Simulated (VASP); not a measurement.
A VASP calculation is set up with these files.

INCAR:
```
SYSTEM = SrSe
PREC = Accurate
ENCUT = 400
EDIFF = 1E-6
NELM = 100
ALGO = Normal
LREAL = .FALSE.
LASPH = .TRUE.
ISMEAR = 0
SIGMA = 0.05
GGA = PE
LMAXMIX = 4
LWAVE = .FALSE.
LCHARG = .FALSE.
ISIF = 2
```

POSCAR:
```
SrSe
1
    0.0000000000     3.1200000000     3.1200000000
    3.1200000000     0.0000000000     3.1200000000
    3.1200000000     3.1200000000     0.0000000000
Sr Se
1 1
Direct
  0.0000000000   0.0000000000   0.0000000000
  0.5000000000   0.5000000000   0.5000000000
```

File KPOINTS:
```
k-points along high-symmetry lines
6
Line-mode
Reciprocal
  0.000000   0.000000   0.000000 ! GAMMA
  0.500000   0.000000   0.500000 ! X

  0.500000   0.000000   0.500000 ! X
  0.625000   0.250000   0.625000 ! U

  0.375000   0.375000   0.750000 ! K
  0.000000   0.000000   0.000000 ! GAMMA

  0.000000   0.000000   0.000000 ! GAMMA
  0.500000   0.500000   0.500000 ! L

  0.500000   0.500000   0.500000 ! L
  0.500000   0.250000   0.750000 ! W

  0.500000   0.250000   0.750000 ! W
  0.500000   0.000000   0.500000 ! X
```

POTCAR, in this order: Sr_sv Se (PBE.64 set). Program: vasp_std.

Output of the run:

File standard output:
```
 POSCAR found type information on POSCAR SrSe
 POSCAR found :  2 types and       2 ions
 Reading from existing POTCAR
 Reading from existing POTCAR
 LDA part: xc-table for (Slater+PW92), standard interpolation
 POSCAR, INCAR and KPOINTS ok, starting setup
 WAVECAR not read
 entering main loop
       N       E                     dE             d eps       ncg     rms          rms(c)
DAV:   1     0.647500865191E+02    0.64750E+02   -0.65146E+03   864   0.977E+02
DAV:   2    -0.447870969431E+01   -0.69229E+02   -0.63817E+02  1048   0.192E+02
DAV:   3    -0.827619193950E+01   -0.37975E+01   -0.37718E+01  1172   0.420E+01
DAV:   4    -0.841759551492E+01   -0.14140E+00   -0.14126E+00  1272   0.771E+00
DAV:   5    -0.842108392630E+01   -0.34884E-02   -0.34880E-02  1192   0.100E+00    0.190E+01
DAV:   6    -0.802766959692E+01    0.39341E+00   -0.74721E-01  1016   0.442E+00    0.127E+01
DAV:   7    -0.801967545437E+01    0.79941E-02   -0.58759E-01  1116   0.448E+00    0.256E+00
DAV:   8    -0.801109828769E+01    0.85772E-02   -0.97836E-02  1036   0.155E+00    0.503E-01
DAV:   9    -0.801126904480E+01   -0.17076E-03   -0.31357E-03  1084   0.382E-01    0.193E-01
DAV:  10    -0.801158413796E+01   -0.31509E-03   -0.38558E-04  1000   0.136E-01    0.310E-02
DAV:  11    -0.801161408495E+01   -0.29947E-04   -0.45216E-05  1136   0.425E-02    0.645E-02
DAV:  12    -0.801161478977E+01   -0.70483E-06   -0.22918E-06  1100   0.992E-03
   1 F= -.80116148E+01 E0= -.80116148E+01  d E =-.355892E-21
```

### OUTCAR
```
------------------------ aborting loop because EDIFF is reached ----------------------------------------
  FORCE on cell =-STRESS in cart. coord.  units (eV):
  Direction    XX          YY          ZZ          XY          YZ          ZX
  --------------------------------------------------------------------------------------
  Total        2.4565446      2.4565446      2.4565446     -0.0000000     -0.0000000     -0.0000000
  in kB       64.7949943     64.7949943     64.7949943     -0.0000000     -0.0000000     -0.0000000
  external PRESSURE =      64.7949943 kB  Pullay stress =       0.0000000 kB
  volume of cell :       60.74
      direct lattice vectors                 reciprocal lattice vectors
     0.000000000  3.120000000  3.120000000    -0.160256410  0.160256410  0.160256410
     3.120000000  0.000000000  3.120000000     0.160256410 -0.160256410  0.160256410
     3.120000000  3.120000000  0.000000000     0.160256410  0.160256410 -0.160256410
 POSITION                                       TOTAL-FORCE (eV/Angst)
 -----------------------------------------------------------------------------------
      0.00000      0.00000      0.00000         0.000000      0.000000      0.000000
      3.12000      3.12000      3.12000         0.000000     -0.000000     -0.000000
 -----------------------------------------------------------------------------------
    total drift:                               -0.000000      0.000000      0.000000
  FREE ENERGIE OF THE ION-ELECTRON SYSTEM (eV)
  ---------------------------------------------------
  free  energy   TOTEN  =        -8.0116147898 eV

  energy  without entropy=       -8.0116147898  energy(sigma->0) =       -8.01161479
```
(Selected blocks of OUTCAR.)

Problem. The run ends quietly. Is anything wrong with it?

Solution. The cause: a line-mode KPOINTS file was used for a self-consistent run. The run ends without an error. Against the sound run, the energy per atom (σ→0) increases by 0.625 eV/atom; the pressure rises by 5.19 GPa. To mend it, correct KPOINTS.
KPOINTS:
```
Automatic mesh
0
Gamma
6 6 6
0 0 0
```
The mended run (PBE GGA, plane waves, VASP's PBE PAW potentials (set 64)) converges, and its OSZICAR ends with
```
   1 F= -.92625615E+01 E0= -.92625615E+01  d E =-.692061E-22
```

The compound is SrSe in the rock salt structure. The cell was not relaxed at this level.
